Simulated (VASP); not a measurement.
# Li2Te2Pd (Immm) in VASP: relaxation of cell and atoms with PBEsol

Aim: the relaxation of cell and atoms of Li2Te2Pd with PBEsol.

All numbers are computed with VASP 6.6.1; they aren't measurements. Logs are shortened: lines on timing, memory, paths and dates and some standing lists are left out, and cuts for length are marked.

## (1) The cell of the first run

The structure is orthorhombic, space group Immm (No. 71). Conventional cell: a = 3.978 Å, b = 5.300 Å, c = 12.365 Å, α = 90.00°, β = 90.00°, γ = 90.00°. Within 3.6 Å of Li (site symmetry mm2) lie 4 Te at 2.72 to 2.94 Å. Within 3.4 Å of Pd (site symmetry mmm) lie 4 Te at 2.62 Å. Within 3.4 Å of Te (site symmetry mm2) lie 2 Pd at 2.62 Å and 4 Li at 2.72 to 2.94 Å and 1 Te at 3.40 Å.

## (2) Relaxation of cell and atoms, PBEsol

Input file INCAR:

```
SYSTEM = Li2Te2Pd
PREC = Accurate ; ENCUT = 600
EDIFF = 1E-7 ; ISMEAR = 0
SIGMA = 0.01 ; LREAL = .FALSE.
LASPH = .TRUE. ; NELM = 80
ALGO = Normal ; ISIF = 3
LWAVE = .FALSE. ; LCHARG = .FALSE.
GGA = PS ; IBRION = 2
NSW = 80 ; EDIFFG = -0.001
KPAR = 4
```

Input file KPOINTS:

```
Automatic mesh
0
G
  12 12 12
  0 0 0
```

Input file POSCAR:

```
Li2Te2Pd
1.0
   -1.9890728536      2.6500445172      6.1822712743
    1.9890728536     -2.6500445172      6.1822712743
    1.9890728536      2.6500445172     -6.1822712743
Li Pd Te
2 1 2
Direct
    0.3121561652      0.3121561652      0.0000000000
    0.6878438348      0.6878438348      0.0000000000
    0.0000000000      0.0000000000      0.0000000000
    0.1373042337      0.6373042337      0.5000000000
    0.8626957663      0.3626957663      0.5000000000
```

Potentials or basis: VASP PAW PBE potentials, release 64 (Li_sv, Pd, Te).

Run with:

```sh
> cat potpaw_PBE.64/Li_sv/POTCAR potpaw_PBE.64/Pd/POTCAR potpaw_PBE.64/Te/POTCAR > POTCAR
> mpirun -np 4 vasp_std > vasp.out
```

OUTCAR:

```text
SYSTEM = Li2Te2Pd
   PREC = Accurate
   ENCUT = 600
   EDIFF = 1E-7
   ISMEAR = 0
   LREAL = .FALSE.
   LASPH = .TRUE.
   NELM = 80
   ISIF = 3
   GGA = PS
   IBRION = 2
   NSW = 80
   EDIFFG = -0.001

 ion  position               nearest neighbor table
   1  0.312  0.312  0.000-   5 2.72   5 2.72   4 2.94   4 2.94
   2  0.688  0.688  0.000-   4 2.72   4 2.72   5 2.94   5 2.94
   3  0.000  0.000  0.000-   4 2.62   5 2.62   4 2.62   5 2.62
   4  0.137  0.637  0.500-   3 2.62   3 2.62   2 2.72   2 2.72   1 2.94   1 2.94   5 3.40
   5  0.863  0.363  0.500-   3 2.62   3 2.62   1 2.72   1 2.72   2 2.94   2 2.94   4 3.40

  LATTYP: Found a body centered orthorhombic cell.
 ALAT       =     3.9781457072
 B/A-ratio  =     1.3323013847
 C/A-ratio  =     3.1081170622

  Lattice vectors:

 A1 = (  -1.9890728536,   2.6500445172,   6.1822712743)
 A2 = (   1.9890728536,  -2.6500445172,   6.1822712743)
 A3 = (   1.9890728536,   2.6500445172,  -6.1822712743)

Analysis of symmetry for initial positions (statically):
=====================================================================
 Subroutine PRICEL returns:
 Original cell was already a primitive cell.

 Routine SETGRP: Setting up the symmetry group for a
 body centered orthorhombic supercell.

 Subroutine GETGRP returns: Found  8 space group operations
 (whereof  8 operations were pure point group operations)
 out of a pool of  8 trial point group operations.

The static configuration has the point symmetry D_2h.

Analysis of symmetry for dynamics (positions and initial velocities):
=====================================================================
 Subroutine PRICEL returns:
 Original cell was already a primitive cell.

 Routine SETGRP: Setting up the symmetry group for a
 body centered orthorhombic supercell.

 Subroutine GETGRP returns: Found  8 space group operations
 (whereof  8 operations were pure point group operations)
 out of a pool of  8 trial point group operations.

The dynamic configuration has the point symmetry D_2h.

 Subroutine INISYM returns: Found  8 space group operations
 (whereof  8 operations are pure point group operations),
 and found     1 'primitive' translations

----------------------------------------------------------------------------------------

                                     Primitive cell
[... 113 lines left out ...]
   EFERMI_NEDOS =   21; number of points for ismear=-14 and -15
   IALGO  =     38    algorithm
   IMIX   =      4    mixing-type and parameters
     AMIX     =   0.40;   BMIX     =  1.00
     AMIX_MAG =   1.60;   BMIX_MAG =  1.00
  volume/ion in A,a.u.               =      26.07       175.93
  Fermi-wavevector in a.u.,A,eV,Ry     =   0.980446  1.852774 13.078923  0.961274
  Thomas-Fermi vector in A             =   2.111376
   LORBIT       =      0    0 simple, 1 ext, 2 COOP (PROOUT), +10 PAW based schemes
   GGA     = PS    functional components
   LHFCALC =     F    Hartree Fock is set to
   AEXX    =    0.0000 exact exchange contribution
   IVDW    =     0    specifies the selected vdW correction
   LEPSILON=     F    determine dielectric tensor
   LRPA    =     F    only Hartree local field effects (RPA)
 conjugate gradient relaxation of ions
 non-spin polarized calculation
 Gauss-broadening in eV      SIGMA  =   0.01
  energy-cutoff  :      600.00
  volume of cell :      130.35
 maximum number of plane-waves:      4382
   NGX = 29   NGY = 29   NGZ = 29

--------------------------------------- Ionic step        1  -------------------------------------------

 number of electron      27.9999999 magnetization

 Free energy of the ion-electron system (eV)
  ---------------------------------------------------
  ext. energy  EPLUGINS =         0.00000000
  ---------------------------------------------------
  free energy    TOTEN  =       -19.86992864 eV

  energy without entropy =      -19.86992864  energy(sigma->0) =      -19.86992864

------------------------ aborting loop because EDIFF is reached ----------------------------------------

  FORCE on cell =-STRESS in cart. coord.  units (eV):
  Direction    XX          YY          ZZ          XY          YZ          ZX
  --------------------------------------------------------------------------------------
  -------------------------------------------------------------------------------------
  Total       -0.0580992      0.0175815     -0.0423619      0.0000000      0.0000000      0.0000000
  in kB       -0.7141165      0.2161001     -0.5206841      0.0000000      0.0000000      0.0000000
  external PRESSURE =      -0.3395668 kB  Pullay stress =       0.0000000 kB
[... 98 lines left out ...]
  FREE ENERGIE OF THE ION-ELECTRON SYSTEM (eV)
  ---------------------------------------------------
  free  energy   TOTEN  =       -19.8699509783 eV

  energy  without entropy=      -19.8699509783  energy(sigma->0) =      -19.86995098

[... ionic steps 4 to 11 ...]

--------------------------------------- Ionic step       12  -------------------------------------------

 number of electron      28.0000000 magnetization

------------------------ aborting loop because EDIFF is reached ----------------------------------------
[... 73 lines left out ...]
--------------------------------------- Ionic step       14  -------------------------------------------

 number of electron      28.0000000 magnetization

 Free energy of the ion-electron system (eV)
  ---------------------------------------------------
  ext. energy  EPLUGINS =         0.00000000
  ---------------------------------------------------
  free energy    TOTEN  =       -19.86995415 eV

  energy without entropy =      -19.86995415  energy(sigma->0) =      -19.86995415

 E-fermi :   3.7586     XC(G=0):  -8.4800

 val. band max:        3.6927983618   @ k =   0.1667  -0.1667   0.1667
 cond. band min:       3.8094411378   @ k =  -0.3333   0.4167   0.3333
 fundamental gap:      0.1166427760
 Fermi energy:         3.7585520809

 k-point     1 :       0.0000    0.0000    0.0000
  band No.  band energies     occupation
      1     -42.1346      2.00000
      2     -42.1328      2.00000
      3      -8.1399      2.00000
      4      -6.7188      2.00000
      5      -1.5547      2.00000
      6      -0.6485      2.00000
[... 481 lines left out ...]
      5      -1.0240      2.00000
      6      -0.6339      2.00000
[... 10 lines left out ...]
     17       7.9327      0.00000
     18       8.9626      0.00000

 [... further k-points ...]
[... 5 lines left out ...]
  --------------------------------------------------------------------------------------
  -------------------------------------------------------------------------------------
  Total       -0.0031632     -0.0035640      0.0001793      0.0000000      0.0000000      0.0000000
  in kB       -0.0388855     -0.0438126      0.0022046      0.0000000      0.0000000      0.0000000
  external PRESSURE =      -0.0268312 kB  Pullay stress =       0.0000000 kB
[... 20 lines left out ...]
  FREE ENERGIE OF THE ION-ELECTRON SYSTEM (eV)
  ---------------------------------------------------
  free  energy   TOTEN  =       -19.8699541514 eV

  energy  without entropy=      -19.8699541514  energy(sigma->0) =      -19.86995415

 reached required accuracy - stopping structural energy minimisation
```

OSZICAR:

```text
N       E                     dE             d eps       ncg     rms          rms(c)
DAV:   1     0.162767885953E+03    0.16277E+03   -0.12477E+04 10080   0.154E+03
DAV:   2    -0.468823579951E+01   -0.16746E+03   -0.16275E+03 12424   0.298E+02
DAV:   3    -0.190778724662E+02   -0.14390E+02   -0.14247E+02 16918   0.690E+01
[... 87 lines left out ...]
DAV:   2    -0.198699538776E+02    0.10358E-06   -0.74824E-07 10142   0.938E-03    0.126E-03
DAV:   3    -0.198699538787E+02   -0.11112E-08   -0.72597E-08  5170   0.321E-03
  13 F= -.19869954E+02 E0= -.19869954E+02  d E =-.285163E-05
       N       E                     dE             d eps       ncg     rms          rms(c)
DAV:   1    -0.198699541566E+02   -0.27903E-06   -0.40367E-05 10096   0.522E-02    0.212E-03
DAV:   2    -0.198699541514E+02    0.52105E-08   -0.70801E-07 11058   0.851E-03
  14 F= -.19869954E+02 E0= -.19869954E+02  d E =-.272713E-06
```

CONTCAR:

```text
Li2Te2Pd
   1.00000000000000
    -1.9882626864810973    2.6511522825999241    6.1813729666822361
     1.9882626864810973   -2.6511522825999241    6.1813729666822361
     1.9882626864810973    2.6511522825999241   -6.1813729666822361
  Li              Pd              Te
     2     1     2
Direct
     0.3121692718958992    0.3121692718958992    1.0000000000000000
     0.6878307281041007    0.6878307281041007    0.0000000000000000
     0.0000000000000000    0.0000000000000000    0.0000000000000000
     0.1372681007143341    0.6372681007143342    0.5000000000000000
     0.8627318992856658    0.3627318992856659    0.5000000000000000

  0.00000000E+00  0.00000000E+00  0.00000000E+00
  0.00000000E+00  0.00000000E+00  0.00000000E+00
  0.00000000E+00  0.00000000E+00  0.00000000E+00
  0.00000000E+00  0.00000000E+00  0.00000000E+00
  0.00000000E+00  0.00000000E+00  0.00000000E+00
```

Run time: 34 min. Hardware: 4 MPI ranks of Intel Xeon Platinum 8488C (Sapphire Rapids), shared host; peak memory 1.1 GiB.

What came out:

- Free energy: -19.8700 eV
- Relaxed volume: 26.07 Å³/atom
- Relaxed cell: a = 7.014 Å, b = 7.014 Å, c = 7.014 Å, α = 147.06°, β = 135.58°, γ = 56.39°
- Space group after relaxing (to 0.05 Å): Immm (No. 71)
- Energy gained by relaxing: 0.0 meV/atom
- Ionic steps: 14
- Pressure after relaxing: 0.0 GPa
- Band gap on the k mesh: 0.12 eV, indirect (least direct gap 0.81 eV)

Final structure:
```
Li Pd Te
1.0
    -1.98826    2.65115    6.18137
     1.98826   -2.65115    6.18137
     1.98826    2.65115   -6.18137
Li Pd Te
2 1 2
Direct
  0.31217 0.31217 0.00000
  0.68783 0.68783 0.00000
  0.00000 0.00000 0.00000
  0.13727 0.63727 0.50000
  0.86273 0.36273 0.50000
```

Caveat: the cutoff is under 1.25 times the usual one of these potentials, so pressure, stress and relaxed cells hold a basis-set (Pulay) error; the PAW data sets were made with another functional, which shifts forces and pressure a little; spin-orbit coupling is left out, which moves the levels of the heavy elements. A k mesh can miss the band edges.
